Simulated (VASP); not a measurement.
These are PBE GGA, VASP's PBE PAW potentials (set 64) (plane waves; VASP 6.6.1) values and carry that method's errors.

VASP ran on this input.

KPOINTS:
```
Automatic mesh
0
Gamma
1 1 1
0 0 0
```

File POSCAR:
```
Ga32As31Se
1.0
 11.5222104212   0.0000000000   0.0000000000
  0.0000000000  11.5222104212   0.0000000000
  0.0000000000   0.0000000000  11.5222104212
Ga As Se
32 31 1
direct
  0.5000000000   0.0000000000   0.0000000000
  0.7500000000   0.2500000000   0.0000000000
  0.7500000000   0.0000000000   0.2500000000
  0.0000000000   0.0000000000   0.0000000000
  0.2500000000   0.2500000000   0.0000000000
  0.5000000000   0.5000000000   0.0000000000
  0.7500000000   0.7500000000   0.0000000000
  0.2500000000   0.0000000000   0.2500000000
  0.4978500000   0.2461890000   0.2537800000
  0.7490360000   0.4989270000   0.2513410000
  0.5000000000   0.0000000000   0.5000000000
  0.7523860000   0.2483360000   0.5042320000
  0.7500000000   0.0000000000   0.7500000000
  0.0000000000   0.5000000000   0.0000000000
  0.2500000000   0.7500000000   0.0000000000
  0.0000000000   0.2500000000   0.2500000000
  0.2500000000   0.5000000000   0.2500000000
  0.5000000000   0.7500000000   0.2500000000
  0.0000000000   0.0000000000   0.5000000000
  0.2500000000   0.2500000000   0.5000000000
  0.4995300000   0.4975620000   0.5034130000
  0.7500000000   0.7500000000   0.5000000000
  0.2500000000   0.0000000000   0.7500000000
  0.5000000000   0.2500000000   0.7500000000
  0.7500000000   0.5000000000   0.7500000000
  0.0000000000   0.7500000000   0.2500000000
  0.0000000000   0.5000000000   0.5000000000
  0.2500000000   0.7500000000   0.5000000000
  0.0000000000   0.2500000000   0.7500000000
  0.2500000000   0.5000000000   0.7500000000
  0.5000000000   0.7500000000   0.7500000000
  0.0000000000   0.7500000000   0.7500000000
  0.6250000000   0.1250000000   0.1250000000
  0.8750000000   0.3750000000   0.1250000000
  0.8750000000   0.1250000000   0.3750000000
  0.1250000000   0.1250000000   0.1250000000
  0.3750000000   0.3750000000   0.1250000000
  0.6250000000   0.6250000000   0.1250000000
  0.8750000000   0.8750000000   0.1250000000
  0.3750000000   0.1250000000   0.3750000000
  0.8750000000   0.6250000000   0.3750000000
  0.6250000000   0.1250000000   0.6250000000
  0.8750000000   0.3750000000   0.6250000000
  0.8750000000   0.1250000000   0.8750000000
  0.1250000000   0.6250000000   0.1250000000
  0.3750000000   0.8750000000   0.1250000000
  0.1250000000   0.3750000000   0.3750000000
  0.3750000000   0.6250000000   0.3750000000
  0.6250000000   0.8750000000   0.3750000000
  0.1250000000   0.1250000000   0.6250000000
  0.3750000000   0.3750000000   0.6250000000
  0.6250000000   0.6250000000   0.6250000000
  0.8750000000   0.8750000000   0.6250000000
  0.3750000000   0.1250000000   0.8750000000
  0.6250000000   0.3750000000   0.8750000000
  0.8750000000   0.6250000000   0.8750000000
  0.1250000000   0.8750000000   0.3750000000
  0.1250000000   0.6250000000   0.6250000000
  0.3750000000   0.8750000000   0.6250000000
  0.1250000000   0.3750000000   0.8750000000
  0.3750000000   0.6250000000   0.8750000000
  0.6250000000   0.8750000000   0.8750000000
  0.1250000000   0.8750000000   0.8750000000
  0.6254130000   0.3791350000   0.3785160000
```

**INCAR**
```
ALGO  =  Fast
EDIFF  =  1E-5
EDIFFG  =  -0.03
ENCUT  =  400
GGA  =  PE
IBRION  =  2
ISIF  =  2
ISMEAR  =  0
ISYM  =  0
LASPH  =  .True.
LCHARG  =  .False.
LMAXMIX  =  4
LREAL  =  Auto
LWAVE  =  .False.
NELECT  =  260.0
NELM  =  100
NELMIN  =  4
NSW  =  60
PREC  =  Normal
SIGMA  =  0.05
SYSTEM  =  Ga32As31Se
```

POTCAR, in this order: Ga As Se (PBE.64 set). Program: vasp_gam.

The run wrote:

File OUTCAR:
```
 ion  position               nearest neighbor table
   1  0.500  0.000  0.000-  33 2.49  46 2.49  54 2.49  62 2.49
   2  0.750  0.250  0.000-  33 2.49  34 2.49  44 2.49  55 2.49
   3  0.750  0.000  0.250-  33 2.49  35 2.49  39 2.49  49 2.49
   4  0.000  0.000  0.000-  36 2.49  39 2.49  44 2.49  63 2.49
   5  0.250  0.250  0.000-  36 2.49  37 2.49  54 2.49  60 2.49
   6  0.500  0.500  0.000-  37 2.49  38 2.49  55 2.49  61 2.49
   7  0.750  0.750  0.000-  38 2.49  39 2.49  56 2.49  62 2.49
   8  0.250  0.000  0.250-  36 2.49  40 2.49  46 2.49  57 2.49
   9  0.498  0.246  0.254-  40 2.43  33 2.51  37 2.53  64 2.56
  10  0.749  0.499  0.251-  64 2.47  41 2.50  34 2.50  38 2.50
  11  0.500  0.000  0.500-  40 2.49  42 2.49  49 2.49  59 2.49
  12  0.752  0.248  0.504-  43 2.46  42 2.47  35 2.50  64 2.55
  13  0.750  0.000  0.750-  42 2.49  44 2.49  53 2.49  62 2.49
  14  0.000  0.500  0.000-  34 2.49  45 2.49  56 2.49  60 2.49
  15  0.250  0.750  0.000-  45 2.49  46 2.49  61 2.49  63 2.49
  16  0.000  0.250  0.250-  34 2.49  35 2.49  36 2.49  47 2.49
  17  0.250  0.500  0.250-  37 2.49  45 2.49  47 2.49  48 2.49
  18  0.500  0.750  0.250-  38 2.49  46 2.49  48 2.49  49 2.49
  19  0.000  0.000  0.500-  35 2.49  50 2.49  53 2.49  57 2.49
  20  0.250  0.250  0.500-  40 2.49  47 2.49  50 2.49  51 2.49
  21  0.500  0.498  0.503-  51 2.45  64 2.46  52 2.49  48 2.53
  22  0.750  0.750  0.500-  41 2.49  49 2.49  52 2.49  53 2.49
  23  0.250  0.000  0.750-  50 2.49  54 2.49  59 2.49  63 2.49
  24  0.500  0.250  0.750-  42 2.49  51 2.49  54 2.49  55 2.49
  25  0.750  0.500  0.750-  43 2.49  52 2.49  55 2.49  56 2.49
  26  0.000  0.750  0.250-  39 2.49  41 2.49  45 2.49  57 2.49
  27  0.000  0.500  0.500-  41 2.49  43 2.49  47 2.49  58 2.49
  28  0.250  0.750  0.500-  48 2.49  57 2.49  58 2.49  59 2.49
  29  0.000  0.250  0.750-  43 2.49  44 2.49  50 2.49  60 2.49
  30  0.250  0.500  0.750-  51 2.49  58 2.49  60 2.49  61 2.49
  31  0.500  0.750  0.750-  52 2.49  59 2.49  61 2.49  62 2.49
  32  0.000  0.750  0.750-  53 2.49  56 2.49  58 2.49  63 2.49
  33  0.625  0.125  0.125-   1 2.49   2 2.49   3 2.49   9 2.51
  34  0.875  0.375  0.125-   2 2.49  14 2.49  16 2.49  10 2.50
  35  0.875  0.125  0.375-   3 2.49  16 2.49  19 2.49  12 2.50
  36  0.125  0.125  0.125-   4 2.49   5 2.49   8 2.49  16 2.49
  37  0.375  0.375  0.125-   5 2.49   6 2.49  17 2.49   9 2.53
  38  0.625  0.625  0.125-   6 2.49   7 2.49  18 2.49  10 2.50
  39  0.875  0.875  0.125-   3 2.49   4 2.49   7 2.49  26 2.49
...
```

### OSZICAR
```
       N       E                     dE             d eps       ncg     rms          rms(c)
DAV:   1     0.157909879551E+04    0.15791E+04   -0.94289E+04   326   0.113E+03
DAV:   2    -0.593392540271E+02   -0.16384E+04   -0.15550E+04   417   0.202E+02
DAV:   3    -0.250285695893E+03   -0.19095E+03   -0.18623E+03   396   0.724E+01
DAV:   4    -0.256662388987E+03   -0.63767E+01   -0.63099E+01   380   0.135E+01
DAV:   5    -0.256783480671E+03   -0.12109E+00   -0.12032E+00   372   0.194E+00    0.216E+01
RMM:   6    -0.250687647683E+03    0.60958E+01   -0.86875E+00   326   0.403E+00    0.127E+01
RMM:   7    -0.249911659493E+03    0.77599E+00   -0.12724E+01   326   0.475E+00    0.298E+00
RMM:   8    -0.249804666577E+03    0.10699E+00   -0.22189E+00   326   0.254E+00    0.102E+00
RMM:   9    -0.249744390534E+03    0.60276E-01   -0.24865E-01   334   0.828E-01    0.301E-01
RMM:  10    -0.249749890526E+03   -0.55000E-02   -0.44057E-02   331   0.322E-01    0.314E-01
RMM:  11    -0.249754182422E+03   -0.42919E-02   -0.41652E-02   326   0.302E-01    0.268E-01
RMM:  12    -0.249750507443E+03    0.36750E-02   -0.40480E-03   326   0.122E-01    0.119E-01
RMM:  13    -0.249750092345E+03    0.41510E-03   -0.55402E-03   327   0.988E-02    0.277E-02
RMM:  14    -0.249750156071E+03   -0.63726E-04   -0.82323E-04   343   0.463E-02    0.306E-02
RMM:  15    -0.249750125478E+03    0.30593E-04   -0.74835E-05   272   0.154E-02    0.241E-02
RMM:  16    -0.249750106778E+03    0.18700E-04   -0.17043E-05   198   0.676E-03    0.174E-02
RMM:  17    -0.249750087291E+03    0.19488E-04   -0.97672E-05   317   0.123E-02    0.206E-03
RMM:  18    -0.249750088574E+03   -0.12837E-05   -0.95001E-06   192   0.554E-03
   1 F= -.24975009E+03 E0= -.24973071E+03  d E =-.249750E+03
       N       E                     dE             d eps       ncg     rms          rms(c)
DAV:   1    -0.249874196274E+03   -0.12411E+00   -0.22233E+00   348   0.253E+00    0.693E-01
RMM:   2    -0.249885328290E+03   -0.11132E-01   -0.19435E-01   329   0.682E-01    0.282E-01
RMM:   3    -0.249887030650E+03   -0.17024E-02   -0.25963E-02   337   0.267E-01    0.256E-01
RMM:   4    -0.249886984363E+03    0.46287E-04   -0.39702E-03   335   0.105E-01    0.618E-02
RMM:   5    -0.249887089398E+03   -0.10504E-03   -0.10178E-03   357   0.486E-02    0.232E-02
RMM:   6    -0.249887095142E+03   -0.57446E-05   -0.21859E-04   317   0.222E-02    0.829E-03
RMM:   7    -0.249887098274E+03   -0.31312E-05   -0.39417E-05   235   0.106E-02
   2 F= -.24988710E+03 E0= -.24986968E+03  d E =-.137010E+00
       N       E                     dE             d eps       ncg     rms          rms(c)
DAV:   1    -0.249907178004E+03   -0.20083E-01   -0.10307E+00   348   0.172E+00    0.462E-01
RMM:   2    -0.249911983647E+03   -0.48056E-02   -0.87750E-02   329   0.465E-01    0.180E-01
RMM:   3    -0.249912756256E+03   -0.77261E-03   -0.12124E-02   335   0.183E-01    0.169E-01
RMM:   4    -0.249912759087E+03   -0.28302E-05   -0.18942E-03   341   0.711E-02    0.493E-02
RMM:   5    -0.249912800007E+03   -0.40920E-04   -0.42827E-04   344   0.328E-02    0.149E-02
RMM:   6    -0.249912806194E+03   -0.61876E-05   -0.10470E-04   279   0.151E-02    0.614E-03
RMM:   7    -0.249912808153E+03   -0.19583E-05   -0.18791E-05   205   0.712E-03
   3 F= -.24991281E+03 E0= -.24989608E+03  d E =-.162720E+00
       N       E                     dE             d eps       ncg     rms          rms(c)
DAV:   1    -0.249927996151E+03   -0.15190E-01   -0.52781E-01   326   0.133E+00    0.276E-01
RMM:   2    -0.249930754159E+03   -0.27580E-02   -0.38783E-02   326   0.345E-01    0.909E-02
RMM:   3    -0.249931257526E+03   -0.50337E-03   -0.60495E-03   339   0.138E-01    0.694E-02
RMM:   4    -0.249931236612E+03    0.20914E-04   -0.85178E-04   330   0.542E-02    0.221E-02
RMM:   5    -0.249931256835E+03   -0.20223E-04   -0.22103E-04   350   0.258E-02    0.116E-02
RMM:   6    -0.249931257136E+03   -0.30078E-06   -0.46345E-05   240   0.113E-02
   4 F= -.24993126E+03 E0= -.24991522E+03  d E =-.184490E-01
       N       E                     dE             d eps       ncg     rms          rms(c)
DAV:   1    -0.249933392575E+03   -0.21357E-02   -0.20176E-01   340   0.820E-01    0.171E-01
RMM:   2    -0.249934462859E+03   -0.10703E-02   -0.14964E-02   326   0.214E-01    0.566E-02
RMM:   3    -0.249934660772E+03   -0.19791E-03   -0.23373E-03   338   0.859E-02    0.428E-02
RMM:   4    -0.249934655430E+03    0.53413E-05   -0.33348E-04   330   0.340E-02    0.134E-02
RMM:   5    -0.249934663677E+03   -0.82471E-05   -0.86470E-05   303   0.160E-02
   5 F= -.24993466E+03 E0= -.24991897E+03  d E =-.218555E-01
       N       E                     dE             d eps       ncg     rms          rms(c)
DAV:   1    -0.249937235007E+03   -0.25796E-02   -0.84723E-02   348   0.530E-01    0.115E-01
RMM:   2    -0.249937698060E+03   -0.46305E-03   -0.60032E-03   326   0.137E-01    0.386E-02
RMM:   3    -0.249937782056E+03   -0.83996E-04   -0.92958E-04   348   0.557E-02    0.293E-02
RMM:   4    -0.249937779434E+03    0.26221E-05   -0.11115E-04   328   0.208E-02    0.116E-02
RMM:   5    -0.249937781681E+03   -0.22464E-05   -0.29310E-05   221   0.102E-02
   6 F= -.24993778E+03 E0= -.24992183E+03  d E =-.311800E-02
       N       E                     dE             d eps       ncg     rms          rms(c)
DAV:   1    -0.249938279355E+03   -0.49992E-03   -0.10607E-01   332   0.593E-01    0.128E-01
RMM:   2    -0.249938859528E+03   -0.58017E-03   -0.75067E-03   326   0.153E-01    0.427E-02
RMM:   3    -0.249938965946E+03   -0.10642E-03   -0.11637E-03   347   0.623E-02    0.325E-02
RMM:   4    -0.249938963421E+03    0.25247E-05   -0.13952E-04   331   0.233E-02    0.129E-02
RMM:   5    -0.249938966340E+03   -0.29188E-05   -0.36933E-05   236   0.114E-02
   7 F= -.24993897E+03 E0= -.24992274E+03  d E =-.430266E-02
       N       E                     dE             d eps       ncg     rms          rms(c)
DAV:   1    -0.249939953998E+03   -0.99058E-03   -0.79488E-02   342   0.495E-01    0.109E-01
RMM:   2    -0.249940354944E+03   -0.40095E-03   -0.50914E-03   326   0.121E-01    0.310E-02
RMM:   3    -0.249940423918E+03   -0.68974E-04   -0.75493E-04   345   0.494E-02    0.272E-02
RMM:   4    -0.249940421059E+03    0.28586E-05   -0.83959E-05   302   0.179E-02
   8 F= -.24994042E+03 E0= -.24992396E+03  d E =-.145472E-02
```

### OUTCAR
```
------------------------ aborting loop because EDIFF is reached ----------------------------------------
  FORCE on cell =-STRESS in cart. coord.  units (eV):
  Direction    XX          YY          ZZ          XY          YZ          ZX
  --------------------------------------------------------------------------------------
  Total       45.4256052     45.4239242     45.4089816      0.3487487     -0.0430469     -0.1288826
  in kB       47.5777497     47.5759892     47.5603386      0.3652714     -0.0450864     -0.1349887
  external PRESSURE =      47.5713592 kB  Pullay stress =       0.0000000 kB
  volume of cell :     1529.70
      direct lattice vectors                 reciprocal lattice vectors
    11.522210421  0.000000000  0.000000000     0.086788903  0.000000000  0.000000000
     0.000000000 11.522210421  0.000000000     0.000000000  0.086788903  0.000000000
     0.000000000  0.000000000 11.522210421     0.000000000  0.000000000  0.086788903
  FREE ENERGIE OF THE ION-ELECTRON SYSTEM (eV)
  ---------------------------------------------------
  free  energy   TOTEN  =      -249.9404210593 eV

  energy  without entropy=     -249.9075016867  energy(sigma->0) =     -249.92396137

 reached required accuracy - stopping structural energy minimisation
```
(Selected blocks of OUTCAR.)

### CONTCAR
```
Ga32As31Se
   1.00000000000000
    11.5222104212000005    0.0000000000000000    0.0000000000000000
     0.0000000000000000   11.5222104212000005    0.0000000000000000
     0.0000000000000000    0.0000000000000000   11.5222104212000005
  Ga              As              Se
    32    31     1
Direct
     0.4997077643379822    0.9998308919654602    0.0002503343571535
     0.7495456422287510    0.2502384819610609    0.9993589313638261
     0.7496588713322273    0.9989976830645670    0.2503452900140808
     0.0001269510862449    0.9997996529452732    0.9999099082333031
     0.2500855823422033    0.2497769963837342    0.0003107731444003
     0.5001884458400698    0.4994133328978622    0.9994647285949047
     0.7503116833646402    0.7500797038953445    0.0001155534049609
     0.2495795124950476    0.9995145327273814    0.2496138204253650
     0.4951151701806976    0.2449001976374100    0.2458356003227055
     0.7547189520231210    0.5046968428575948    0.2454646930128636
     0.5003163371024963    0.9986984434991159    0.5000639404696100
     0.7553066423097827    0.2448305924532731    0.5055865374880942
     0.7503831740428140    0.9995030813202979    0.7505889676686137
     0.0000915468694729    0.5003101407310714    0.0001500029709531
     0.2498184120127181    0.7500980066259597    0.9999124060417363
     0.0009456852980839    0.2502629158560181    0.2504335625446356
     0.2492379342484295    0.4996006630891719    0.2503324528249897
     0.5002688034597095    0.7507315191354850    0.2505744035289977
     0.0001599862963991    0.9996189951063656    0.5003886638839622
     0.2487396988330778    0.2501614473121646    0.4999207467733693
     0.4947028806370523    0.5049572849252654    0.5057671861758750
     0.7497281464679409    0.7510160051465915    0.4997267308985141
     0.2498417216171205    0.9997516023470423    0.7502805648401153
     0.5003018635334653    0.2500145592340946    0.7513969101775568
     0.7497465198106235    0.4997739281578275    0.7513474356410806
     0.0001968285454484    0.7501089423688688    0.2497520096490536
     0.0011201461767380    0.4997918985084122    0.4997539053149262
     0.2498971646964097    0.7500565963223395    0.5003164840357737
     0.0003931727265739    0.2496266254601195    0.7507915671780464
     0.2494535864118798    0.5004492735019027    0.7507109903406164
     0.4996439217919504    0.7502596969095657    0.7507249947537296
     0.0001772595207185    0.7501743730914402    0.7502328227369216
     0.6253754625077170    0.1247186761859079    0.1249220036732108
     0.8753114548889216    0.3744395902802603    0.1247400767787523
     0.8754417683894864    0.1245292706208500    0.3745859056318306
     0.1251825981101973    0.1250392343032548    0.1250143087783169
     0.3748458530464181    0.3752630401460789    0.1250336815295065
     0.6244498933285784    0.6252804744469422    0.1247412407183163
     0.8750263109899473    0.8747703208244831    0.1250689162131462
     0.3743782117768759    0.1242686651941254    0.3757711508620092
     0.8754093876419659    0.6254026916723062    0.3755362607105832
     0.6245496447737640    0.1243860718292254    0.6256975314551408
     0.8756715227747206    0.3755712375502585    0.6257284067711990
     0.8749068359360443    0.1249814570026762    0.8749866515448403
     0.1248287803831112    0.6249220323413331    0.1251035969829272
     0.3750795285780462    0.8750708843915248    0.1251000131646652
     0.1250099426260010    0.3750441165866188    0.3749461988669030
     0.3746251833143461    0.6252540154946027    0.3746921998113270
     0.6250137759370838    0.8749178369204478    0.3750028552653665
     0.1246225418840379    0.1248191927774157    0.6251959091943391
     0.3742716409464669    0.3742996849383302    0.6258985863524871
     0.6255157177463354    0.6255676005058386    0.6257019128707558
     0.8749899879260541    0.8751952325164378    0.6250364147019185
     0.3749140164883770    0.1248700014120778    0.8755115574870136
     0.6249682820257861    0.3749730135484978    0.8752734918015826
     0.8751099434708576    0.6250672460889939    0.8754402926866730
     0.1249784890509173    0.8748908430677856    0.3751557955328682
     0.1252788948210142    0.6250822631681403    0.6250429956243873
     0.3749011403637853    0.8745873826418018    0.6251907512176528
     0.1250501937338257    0.3749708786895864    0.8754487703275196
     0.3750444042528355    0.6248890079890272    0.8750184515267274
     0.6249868435401381    0.8750119342015960    0.8753581384610476
     0.1249982465276351    0.8750026391971887    0.8750452072407118
     0.6249684945788184    0.3750175560283097    0.3758698074055369
```

OUTCAR:
```
 val. band max:        3.0798498700   @ k =   0.0000   0.0000   0.0000

 cond. band min:       3.1813433912   @ k =   0.0000   0.0000   0.0000


 Fermi energy:         3.1209649140

 k-point     1 :       0.0000    0.0000    0.0000
  band No.  band energies     occupation
      1     -10.9922      2.00000
      2      -9.8957      2.00000
      3      -9.1791      2.00000
      4      -9.1785      2.00000
      5      -9.1765      2.00000
      6      -9.1506      2.00000
      7      -9.1499      2.00000
      8      -8.9815      2.00000
      9      -8.5808      2.00000
     10      -8.5785      2.00000
     11      -8.5776      2.00000
     12      -8.5636      2.00000
     13      -8.5617      2.00000
     14      -8.5605      2.00000
     15      -8.5601      2.00000
     16      -8.5591      2.00000
     17      -8.5566      2.00000
     18      -8.5115      2.00000
     19      -8.5106      2.00000
     20      -8.4654      2.00000
     21      -8.4643      2.00000
     22      -8.4634      2.00000
     23      -8.4210      2.00000
     24      -8.0268      2.00000
     25      -7.8202      2.00000
     26      -7.8198      2.00000
     27      -7.7787      2.00000
     28      -7.7771      2.00000
     29      -7.7766      2.00000
     30      -7.7419      2.00000
     31      -7.7413      2.00000
     32      -7.7375      2.00000
     33      -4.2467      2.00000
     34      -4.2464      2.00000
     35      -4.2456      2.00000
     36      -4.0744      2.00000
     37      -4.0741      2.00000
     38      -4.0736      2.00000
     39      -4.0667      2.00000
     40      -4.0327      2.00000
     41      -4.0306      2.00000
     42      -4.0285      2.00000
     43      -4.0039      2.00000
     44      -4.0026      2.00000
     45      -4.0017      2.00000
     46      -3.3034      2.00000
     47      -3.1913      2.00000
     48      -3.1905      2.00000
     49      -3.1899      2.00000
     50      -3.1337      2.00000
     51      -3.1332      2.00000
...
```

The cell is charged, with a uniform compensating background. The supercell is sampled at Γ alone, which is coarse: total energies, pressure and levels can be off, energies of defects by several tenths of an eV.

The cell is a supercell with a defect, built from GaAs (zinc blende): Se_As, charge -3. Se on an As site is a donor, so the extra electrons go into the conduction band rather than a defect level in the gap. The "val. band max" and "cond. band min" in OUTCAR are partly filled levels on either side of the Fermi energy, not the band edges of GaAs, and their difference is no band gap. The run is not spin-polarised, so no state with unpaired spins was tried.
